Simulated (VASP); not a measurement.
Given:

```yaml
crystal:
  lattice:
    - [3.77344, 0.00000, 0.00000]
    - [-1.88672, 3.26790, 0.00000]
    - [0.00000, 0.00000, 16.52079]
  atoms:
    - { symbol: Ga, position: [0.00000, 0.00000, 0.07392] }
    - { symbol: Ga, position: [0.00000, 0.00000, 0.92608] }
    - { symbol: Ga, position: [0.66667, 0.33333, 0.42613] }
    - { symbol: Ga, position: [0.66667, 0.33333, 0.57387] }
    - { symbol: Se, position: [0.66667, 0.33333, 0.85617] }
    - { symbol: Se, position: [0.66667, 0.33333, 0.14383] }
    - { symbol: Se, position: [0.33333, 0.66667, 0.64381] }
    - { symbol: Se, position: [0.33333, 0.66667, 0.35619] }
```

Computed with PBEsol GGA, VASP's PBE PAW potentials (set 64) (plane waves; VASP). Run with 300 eV cut-off, 5×5×1 Γ-centred mesh, Fermi-Dirac smearing of 0.020 eV, potentials Ga_d Se.

At this cut-off the stress carries a Pulay error, which pulls relaxed volumes low.

Which forces act on the atoms, in eV/Å?

| atom | Fx | Fy | Fz |
|---|---|---|---|
| Ga1 | 0.000 | 0.000 | -0.114 |
| Ga2 | 0.000 | 0.000 | 0.114 |
| Ga3 | 0.000 | 0.000 | 0.102 |
| Ga4 | 0.000 | 0.000 | -0.102 |
| Se5 | 0.000 | 0.000 | -0.055 |
| Se6 | 0.000 | 0.000 | 0.055 |
| Se7 | 0.000 | 0.000 | 0.050 |
| Se8 | 0.000 | 0.000 | -0.050 |

Give the stress tensor in GPa (positive for a compressed cell).

```
-0.44   0.00   0.00
 0.00  -0.44   0.00
 0.00   0.00  -0.24
```
The pressure is its mean diagonal, -0.37 GPa.

The structure comes from a computed database's GaSe entry (P-6m2); how it stands against other phases isn't given here. The cell was not relaxed at this level.
